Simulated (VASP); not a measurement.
Consider the following.

```yaml
crystal:
  lattice:
    - [3.84826, 0.00000, 0.00000]
    - [0.00000, 3.84826, 0.00000]
    - [0.00000, 0.00000, 3.84826]
  atoms:
    - { symbol: Tl, position: [0.00000, 0.00000, 0.00000] }
    - { symbol: Cl, position: [0.50000, 0.50000, 0.50000] }
```

Computed with MS2 meta-GGA, VASP's PBE PAW potentials (set 64) (plane waves; VASP). Numerical set-up: 520 eV cut-off, 7×7×7 Γ-centred mesh, Gaussian smearing of 0.050 eV, potentials Tl_d Cl.

**Question.** What does the run give for the energy per atom (σ→0)?

**Answer.** 
```json
{
 "energy per atom (σ→0)": "4.357 eV/atom"
}
```

Only differences to runs with the same potentials and settings are physical.

The compound is TlCl in the CsCl type structure. This cell is one point of a volume scan, at 1.03 of the reference volume.
